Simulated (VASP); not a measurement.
## Which face does Sr expose?

Which face of Sr is cheapest, and which holds its electrons hardest?

Program: VASP 6.6.1. Level of theory: PBEsol; plane waves and PAW (Sr_sv). Results are calculated unless marked as measured.

This is a report of a sequence of runs, with most program output left out.

## (1) The starting structure

It takes space group Fm-3m (No. 225, cubic). The conventional cell has a = 6.080 Å, b = 6.080 Å, c = 6.080 Å, α = 90.00°, β = 90.00°, γ = 90.00°. Nearest to Sr lie 12 Sr at 4.30 Å.

Structure file:

```
Sr
1.0
     0.00000    3.04000    3.04000
     3.04000    0.00000    3.04000
     3.04000    3.04000    0.00000
Sr
1
Direct
  0.00000 0.00000 0.00000
```

## (2) The bulk reference, job relaxation, k-mesh 11×11×11

The bulk crystal is relaxed first, so that the slabs are cut at this functional's lattice.

Input file INCAR:

```
SYSTEM = Sr
PREC = Accurate
ENCUT = 420
EDIFF = 1E-06
NELM = 120
ISMEAR = 1
SIGMA = 0.15
LREAL = .FALSE.
ALGO = Normal
GGA = PS
NBANDS = 11
LORBIT = 11
LWAVE = .FALSE.
LCHARG = .FALSE.
KPAR = 4
IBRION = 2
NSW = 30
ISIF = 3
EDIFFG = -0.01
POTIM = 0.4
```

Input file POSCAR:

```
Sr
1.0
    0.0000000000      3.0400000000      3.0400000000
    3.0400000000      0.0000000000      3.0400000000
    3.0400000000      3.0400000000      0.0000000000
Sr
1
Direct
    0.0000000000      0.0000000000      0.0000000000
```

Input file KPOINTS:

```
Automatic mesh
0
Gamma
11 11 11
0 0 0
```

PAW data sets: Sr_sv (PBE family, release 64).

Launch:

```sh
$ mpirun -np 4 vasp_std
```

Run time: 13 s. Hardware: 4 MPI ranks of AMD EPYC 9R45, shared host; peak memory 0.64 GiB.

The PAW data sets were made with PBE, which is usual practice but a small mismatch for other functionals. The run keeps the 48 symmetry operations of its start, so it cannot find a distortion of lower symmetry.

Step by step:

| step | energy less that of the first step (eV) | largest force (eV/Å) | pressure (GPa) | volume (Å³) |
| --- | --- | --- | --- | --- |
| 1 | 0.0000 | 0.0000 | -0.88 | 56.19 |
| 2 | -0.0088 | 0.0000 | -0.53 | 54.21 |
| 3 | -0.0129 | 0.0000 | -0.09 | 52.10 |
| 4 | -0.0130 | 0.0000 | 0.01 | 51.70 |

| conventional cell, symmetrised | before | after | change |
| --- | --- | --- | --- |
| a (Å) | 6.080 | 5.913 | -2.7 % |
| b (Å) | 6.080 | 5.913 | -2.7 % |
| c (Å) | 6.080 | 5.913 | -2.7 % |
| volume (Å³/atom) | 56.19 | 51.70 | -8.0 % |

The relaxed structure:

```
Sr
1.0
     0.00000    2.95671    2.95671
     2.95671    0.00000    2.95671
     2.95671    2.95671    0.00000
Sr
1
Direct
  0.00000 0.00000 0.00000
```

Numbers from this step:

* electronic cycles: 36
* electrons: 10
* free energy (TOTEN): -1.842 eV
* energy at zero smearing: -1.842 eV
* Fermi energy: 1.740 eV

The run ended after 4 ionic steps, 0.013 eV below its first step, once forces and stress met EDIFFG = -0.01.

A spacing of under 0.3 eV between levels on this mesh is not given as a gap, since the run was smeared as a metal.

Energy at zero smearing: -1.84221 eV.

## (3) The bulk reference, job self-consistent run, k-mesh 14×14×14

Input file INCAR:

```
SYSTEM = Sr
PREC = Normal
ENCUT = 320
EDIFF = 1E-06
NELM = 120
ISMEAR = 1
SIGMA = 0.15
LREAL = .FALSE.
ALGO = Fast
GGA = PS
NBANDS = 11
LORBIT = 11
LWAVE = .FALSE.
LCHARG = .FALSE.
KPAR = 4
```

Input file POSCAR:

```
Sr
1.0
    0.0000000000      2.9567114361      2.9567114361
    2.9567114361      0.0000000000      2.9567114361
    2.9567114361      2.9567114361      0.0000000000
Sr
1
Direct
    0.0000000000      0.0000000000      0.0000000000
```

Input file KPOINTS:

```
Automatic mesh
0
Gamma
14 14 14
0 0 0
```

Launch:

```sh
$ mpirun -np 4 vasp_std
```

Elapsed: 3.4 s, on 4 MPI ranks; peak memory 0.45 GiB.

This step gave:

```yaml
electronic_cycles: 16
free_energy_toten: -1.841 eV
fermi_energy: 1.743 eV
metallic: yes
```

Energy at zero smearing: -1.84166 eV.

The run ends at a pressure of 0.01 GPa.

## (4) Relaxing the slab, 7 atoms, face Sr(111)

System of this step: Sr(111). The cell holds 7 atoms: 7 Sr. Its edges and angles: a = 4.181 Å, b = 4.181 Å, c = 35.485 Å, α = 90.0°, β = 90.0°, γ = 60.0°. It derives from Sr. 7 layers of fcc Sr, cut at this functional's lattice. Vacuum lies along c.

All atoms relax at the fixed cell.

Input file INCAR:

```
SYSTEM = Sr
PREC = Normal
ENCUT = 320
EDIFF = 1E-05
NELM = 120
ISMEAR = 1
SIGMA = 0.15
LREAL = .FALSE.
ALGO = Fast
GGA = PS
NBANDS = 43
LORBIT = 11
LWAVE = .FALSE.
LCHARG = .FALSE.
KPAR = 4
IBRION = 2
NSW = 40
ISIF = 2
EDIFFG = -0.03
POTIM = 0.4
MAXMIX = 40
```

Input file POSCAR:

```
Sr
1.0
    4.1814214130      0.0000000000      0.0000000000
    2.0907107065      3.6212171675      0.0000000000
    0.0000000000      0.0000000000     35.4846977226
Sr
7
Direct
    0.0000000000      0.0000000000      0.2113587100
    0.3333333300      0.3333333300      0.3075724700
    0.6666666700      0.6666666700      0.4037862400
    0.0000000000      0.0000000000      0.5000000000
    0.3333333300      0.3333333300      0.5962137600
    0.6666666700      0.6666666700      0.6924275300
    0.0000000000      0.0000000000      0.7886412900
```

Input file KPOINTS:

```
Automatic mesh
0
Gamma
9 9 1
0 0 0
```

Launch:

```sh
$ mpirun -np 4 vasp_std
```

Run time: 92 s. Hardware: 4 MPI ranks; peak memory 1.1 GiB; 6 min of CPU time.

The run keeps the 12 symmetry operations of its start, so it cannot find a distortion of lower symmetry.

Relaxation path:

| step | energy less that of the first step (eV) | largest force (eV/Å) |
| --- | --- | --- |
| 1 | 0.0000 | 0.0703 |
| 2 | -0.0009 | 0.0735 |
| 3 | -0.0026 | 0.0678 |
| 4 | -0.0058 | 0.0493 |
| 5 | -0.0035 | 0.0634 |
| 6 | -0.0050 | 0.0290 |

The atoms that moved most (Å):

| atom | dx | dy | dz | length |
| --- | --- | --- | --- | --- |
| Sr7 | 0.000 | 0.000 | -0.040 | 0.040 |
| Sr1 | 0.000 | 0.000 | 0.040 | 0.040 |
| Sr6 | 0.000 | 0.000 | 0.035 | 0.035 |
| Sr2 | 0.000 | 0.000 | -0.035 | 0.035 |

Final coordinates:

```cif
data_structure
_symmetry_space_group_name_H-M 'P 1'
_symmetry_Int_Tables_number 1
_cell_length_a 4.1814
_cell_length_b 4.1814
_cell_length_c 35.4847
_cell_angle_alpha 90.000
_cell_angle_beta 90.000
_cell_angle_gamma 60.000
_cell_volume 537.30
loop_
_atom_site_label
_atom_site_type_symbol
_atom_site_fract_x
_atom_site_fract_y
_atom_site_fract_z
_atom_site_occupancy
Sr1 Sr 0.00000 0.00000 0.21250 1
Sr2 Sr 0.33333 0.33333 0.30660 1
Sr3 Sr 0.66667 0.66667 0.40367 1
Sr4 Sr 0.00000 0.00000 0.50000 1
Sr5 Sr 0.33333 0.33333 0.59633 1
Sr6 Sr 0.66667 0.66667 0.69340 1
Sr7 Sr 0.00000 0.00000 0.78750 1
```

This step gave:

```
electronic cycles       : 108
electrons               : 70
free energy (TOTEN)     : -12.12 eV
energy at zero smearing : -12.12 eV
Fermi energy            : 0.4068 eV
```

The run ended after 6 ionic steps, 0.005 eV below its first step, once the forces on the free atoms met EDIFFG = -0.03.

## (5) Vacuum level and density of states, 7 atoms, face Sr(111)

A static run writes the electrostatic potential without exchange and correlation (LVHAR), which is flat in the vacuum and gives the level to count from. The dipole correction cancels the field that unlike faces would set up across the vacuum.

Input file INCAR:

```
SYSTEM = Sr
PREC = Normal
ENCUT = 320
EDIFF = 1E-06
NELM = 120
ISMEAR = 1
SIGMA = 0.15
LREAL = .FALSE.
ALGO = Fast
GGA = PS
NBANDS = 43
LORBIT = 11
LWAVE = .FALSE.
LCHARG = .TRUE.
KPAR = 4
IDIPOL = 3
LDIPOL = .TRUE.
DIPOL = 0.5 0.5 0.5
LVHAR = .TRUE.
LVACPOTAV = .TRUE.
NEDOS = 1500
```

Input file POSCAR:

```
Sr
1.0
    4.1814214130      0.0000000000      0.0000000000
    2.0907107065      3.6212171675      0.0000000000
    0.0000000000      0.0000000000     35.4846977226
Sr
7
Direct
    0.0000000000      0.0000000000      0.2124978414
    0.3333333300      0.3333333300      0.3065995095
    0.6666666700      0.6666666700      0.4036655067
    0.0000000000      0.0000000000      0.5000000000
    0.3333333300      0.3333333300      0.5963344933
    0.6666666700      0.6666666700      0.6934004905
    0.0000000000      0.0000000000      0.7875021586
```

KPOINTS is that of step 4.

Launch:

```sh
$ mpirun -np 4 vasp_std
```

Elapsed: 63 s, on 4 MPI ranks; peak memory 1.1 GiB; 4.1 min of CPU time.

This step gave:

```
electronic cycles                          : 83
Fermi energy                               : 0.4095 eV
dipole moment                              : 0, 0, 0 e·Å
vacuum levels                              : 3.001, 3.001 eV
work functions of the upper and lower face : 2.591, 2.591 eV
```

Zero at the Fermi level. Table of planar average of the electrostatic potential by height:

height (Å), planar average of the electrostatic potential (eV) and a bar from the least value:
```
        0       2.60 ##############################
        1       2.60 ##############################
        2       2.59 ##############################
        3       2.59 ##############################
        4       2.55 ##############################
        5       2.31 #############################
        6       0.95 ########################
        7      -3.94 ######
        8      -4.03 #####
        9       1.18 #########################
       10      -1.38 ###############
       11      -5.23 #
       12       0.00 ####################
       13       0.89 ########################
       14      -4.68 ###
       15      -2.75 ##########
       16       1.51 ##########################
       17      -2.31 ############
       18      -4.91 ##
       19       0.65 #######################
       20       0.21 #####################
       21      -5.20 #
       22      -1.70 ##############
       23       1.48 ##########################
       24      -3.18 ########
       25      -4.28 ####
       26       1.05 ########################
       27      -1.04 ################
       28      -5.45 
       29      -1.01 #################
       30       1.90 ###########################
       31       2.49 ##############################
       32       2.58 ##############################
       33       2.59 ##############################
       34       2.59 ##############################
       35       2.60 ##############################
```

Density of states in the PAW spheres, an atom over height of the layer and energy from the Fermi level.

Ten even steps from '0' (0.000 states/eV) to '9' (0.592 states/eV), each cell a mean:
```
6999996
5444445
2222222
2333332
1222221
1111111
0000000
0000000
0000000
0000000
0000000
0000000
0000000
0000000
0000000
0000000
0000000
0000000
0000000
0000000
0000000
0000000
```
Columns: height of the layer (Å) from 7.5 to 27.9; rows upwards: energy from the Fermi level (eV) from -7.9 to 0.5.

Valence density in the ca plane at fractional y = 0.000, with atoms of Sr within 0.2 Å of it. It is the smooth field of the valence electrons, not physical close to the nuclei.

Ten steps, logarithmic in the rise over the least value, from '0' (0.0 e/Å³) to '9' (3.6 e/Å³), each cell a mean:
```
68998631111111111111111111247999852100000000
57887421111111111111111111235788642000000000
34554321111222111111222111123455421000000000
22222211112222211112222211112222211000000000
11111111122333211112333221111121111000000000
11111111122333211112333221111111111000000000
12222111122332211112233221111222111000000000
23443211112222111111222211122344321000000000
46776421111111111111111111124677531000000000
58998531111111111111111111236899752100000000
69999632111111111111111111247999863100000000
```
Columns run along c (16.0 Å, from fractional 0.48 to 0.93 of the cell), rows up along a (4.2 Å). Atoms in or near the plane, at fractional coordinates: Sr at (0.50, 0.00), Sr at (0.79, 0.00).

The map of layer states is cut here 0.5 eV above the Fermi level, so it leaves out the states above that.

The vacuum level lies 2.59 eV above the Fermi level at the upper face; both faces agree, as the slab has next to no dipole.

The program found no field-free point at its default tolerance, but its printed level agrees with the flat part of the planar average.

On this mesh the fine structure of the density of states is sampling noise, and high empty states may be cut by the number of bands.

## (6) Relaxing the slab, 7 atoms, face Sr(100)

Input file INCAR:

```
SYSTEM = Sr
PREC = Normal
ENCUT = 320
EDIFF = 1E-05
NELM = 120
ISMEAR = 1
SIGMA = 0.15
LREAL = .FALSE.
ALGO = Fast
GGA = PS
NBANDS = 43
LORBIT = 11
LWAVE = .FALSE.
LCHARG = .FALSE.
KPAR = 4
IBRION = 2
NSW = 40
ISIF = 2
EDIFFG = -0.03
POTIM = 0.4
MAXMIX = 40
```

Input file POSCAR:

```
Sr
1.0
    4.1814214130      0.0000000000      0.0000000000
    0.0000000000      4.1814214130      0.0000000000
    0.0000000000      0.0000000000     32.7402686166
Sr
7
Direct
    0.0000000000      0.0000000000      0.2290757000
    0.5000000000      0.5000000000      0.3193838000
    0.0000000000      0.0000000000      0.4096919000
    0.5000000000      0.5000000000      0.5000000000
    0.0000000000      0.0000000000      0.5903081000
    0.5000000000      0.5000000000      0.6806162000
    0.0000000000      0.0000000000      0.7709243000
```

Input file KPOINTS:

```
Automatic mesh
0
Gamma
7 7 1
0 0 0
```

Launch:

```sh
$ mpirun -np 4 vasp_std
```

It took 60 s on 4 MPI ranks; peak memory 1 GiB; 3.9 min of CPU time.

The run keeps the 16 symmetry operations of its start, so it cannot find a distortion of lower symmetry.

Step by step:

| step | energy less that of the first step (eV) | largest force (eV/Å) |
| --- | --- | --- |
| 1 | 0.0000 | 0.0550 |
| 2 | -0.0005 | 0.0520 |
| 3 | -0.0010 | 0.0324 |
| 4 | -0.0022 | 0.0151 |

The atoms that moved most (Å):

| atom | dx | dy | dz | length |
| --- | --- | --- | --- | --- |
| Sr2 | 0.000 | 0.000 | -0.021 | 0.021 |
| Sr6 | 0.000 | 0.000 | 0.021 | 0.021 |
| Sr1 | 0.000 | 0.000 | 0.009 | 0.009 |
| Sr7 | 0.000 | 0.000 | -0.009 | 0.009 |

Final coordinates:

```xyz
7
Lattice="4.1814 0.0000 0.0000 0.0000 4.1814 0.0000 0.0000 0.0000 32.7403" Properties=species:S:1:pos:R:3
Sr    0.0000    0.0000    7.5091
Sr    2.0907    2.0907   10.4355
Sr    0.0000    0.0000   13.4159
Sr    2.0907    2.0907   16.3701
Sr    0.0000    0.0000   19.3244
Sr    2.0907    2.0907   22.3048
Sr    0.0000    0.0000   25.2312
```

Numbers from this step:

```yaml
electronic_cycles: 81
free_energy_toten: -12.04 eV
energy_at_zero_smearing: -12.04 eV
fermi_energy: 0.2413 eV
```

The run ended after 4 ionic steps, 0.002 eV below its first step, once the forces on the free atoms met EDIFFG = -0.03.

## (7) Potential and states of the slab, 7 atoms, face Sr(100)

Input file INCAR:

```
SYSTEM = Sr
PREC = Normal
ENCUT = 320
EDIFF = 1E-06
NELM = 120
ISMEAR = 1
SIGMA = 0.15
LREAL = .FALSE.
ALGO = Fast
GGA = PS
NBANDS = 43
LORBIT = 11
LWAVE = .FALSE.
LCHARG = .TRUE.
KPAR = 4
IDIPOL = 3
LDIPOL = .TRUE.
DIPOL = 0.5 0.5 0.5
LVHAR = .TRUE.
LVACPOTAV = .TRUE.
NEDOS = 1500
```

Input file POSCAR:

```
Sr
1.0
    4.1814214130      0.0000000000      0.0000000000
    0.0000000000      4.1814214130      0.0000000000
    0.0000000000      0.0000000000     32.7402686166
Sr
7
Direct
    0.0000000000      0.0000000000      0.2293542032
    0.5000000000      0.5000000000      0.3187357836
    0.0000000000      0.0000000000      0.4097661585
    0.5000000000      0.5000000000      0.5000000000
    0.0000000000      0.0000000000      0.5902338415
    0.5000000000      0.5000000000      0.6812642164
    0.0000000000      0.0000000000      0.7706457968
```

KPOINTS is that of step 6.

Launch:

```sh
$ mpirun -np 4 vasp_std
```

Elapsed: 80 s, on 4 MPI ranks; peak memory 0.98 GiB.

Numbers from this step:

```
electronic cycles                          : 94
Fermi energy                               : 0.251 eV
vacuum levels                              : 2.765, 2.765 eV
work functions of the upper and lower face : 2.514, 2.514 eV
```

The planar average of the electrostatic potential oscillates, so the rows of the table below give means over windows of 2.96 Å about each position, cut where the curve ends. Its maxima inside the range that stand out by 2 % of the span (Å: eV): 9.0: 0.545, 11.9: 0.606, 14.9: 0.527, 17.8: 0.527, 20.8: 0.606, 23.8: 0.545. Its minima: 7.5: -4.39, 10.5: -3.98, 13.4: -4.06, 16.4: -4.02, 19.3: -4.06, 22.3: -3.98, 25.2: -4.39.

Zero at the Fermi level. Planar average of the electrostatic potential against height; means over each step:

| height (Å) | planar average of the electrostatic potential (eV) |
| --- | --- |
| 1.48 | 2.52 |
| 4.44 | 2.25 |
| 7.40 | -1.93 |
| 10.36 | -1.66 |
| 13.32 | -1.72 |
| 16.28 | -1.72 |
| 19.24 | -1.73 |
| 22.20 | -1.66 |
| 25.16 | -1.95 |
| 28.12 | 2.16 |
| 31.08 | 2.52 |

Density of states in the PAW spheres, an atom over height of the layer and energy from the Fermi level.

Values in states/eV, 22 rows by 7 columns, each cell a mean:
```
0.619 0.602 0.555 0.579 0.555 0.602 0.619
0.229 0.214 0.239 0.268 0.239 0.214 0.229
0.151 0.186 0.170 0.157 0.170 0.186 0.151
0.161 0.178 0.178 0.188 0.178 0.178 0.161
0.108 0.120 0.118 0.114 0.118 0.120 0.108
0.093 0.099 0.095 0.094 0.095 0.099 0.093
0.050 0.051 0.058 0.063 0.058 0.051 0.050
0.046 0.044 0.042 0.035 0.042 0.044 0.046
0.028 0.034 0.033 0.041 0.033 0.034 0.028
0.016 0.023 0.019 0.017 0.019 0.023 0.016
0.005 0.010 0.013 0.013 0.013 0.010 0.005
0.000 0.000 0.001 0.001 0.001 0.000 0.000
0.000 0.000 0.000 0.000 0.000 0.000 0.000
0.000 0.000 0.000 0.000 0.000 0.000 0.000
0.000 0.000 0.000 0.000 0.000 0.000 0.000
0.000 0.000 0.000 0.000 0.000 0.000 0.000
0.000 0.000 0.000 0.000 0.000 0.000 0.000
0.000 0.000 0.000 0.000 0.000 0.000 0.000
0.000 0.000 0.000 0.000 0.000 0.000 0.000
0.000 0.000 0.000 0.000 0.000 0.000 0.000
0.000 0.000 0.000 0.000 0.000 0.000 0.000
0.000 0.000 0.000 0.000 0.000 0.000 0.000
```
Columns: height of the layer (Å) from 7.5 to 25.2; rows upwards: energy from the Fermi level (eV) from -7.9 to 0.5.

Valence density in the ca plane at fractional y = 0.000, with atoms of Sr within 0.2 Å of it. It is the smooth field of the valence electrons, not physical close to the nuclei.

Ten steps, logarithmic in the rise over the least value, from '0' (0.0 e/Å³) to '9' (3.6 e/Å³), each cell a mean:
```
74211111112589997421111111247999852100000000
53211111112368876321111111235788641000000000
32111111111235553211111111123455421000000000
21111111111122222111111111112222211000000000
11111111111111111111111111111111110000000000
11111111111111111111111111111111110000000000
11111111111112221111111111111222111000000000
21111111111223432211111111122343311000000000
42111111112356765211111111124677531000000000
63211111112478987421111111236899752100000000
74211111112589998521111111247999862100000000
```
Columns run along c (16.0 Å, from fractional 0.43 to 0.92 of the cell), rows up along a (4.2 Å). Atoms in or near the plane, at fractional coordinates: Sr at (0.59, 0.00), Sr at (0.77, 0.00).

The map of layer states is cut here 0.5 eV above the Fermi level, so it leaves out the states above that.

The vacuum level lies 2.51 eV above the Fermi level at the upper face; both faces agree, as the slab has next to no dipole.

The program found no field-free point at its default tolerance, and its printed vacuum level lies off the flat part of the planar average, by -0.01 eV at the upper face; the levels here are read from the flat part.

On this mesh the fine structure of the density of states is sampling noise, and high empty states may be cut by the number of bands.

(Continued in part 2 of 2.)

[Lines on the potential files, build, host, timing and source positions are cut from VASP's logs without a mark.]

[Logs are printed without paths, hosts, clocks, repeated set-up lines and the standing remarks that a program may print on its own settings, such as how far it seeks lower states.]

[Hosts, paths, dates, database ids (printed as entryN), source tags and the programs' standing remarks are cut or masked in the printed files.]

[Runs that stopped without an error message from VASP are left out.]

[In band tables of VASP the shares of atoms and orbitals are scaled to a sum of 1 inside the atoms' spheres.]
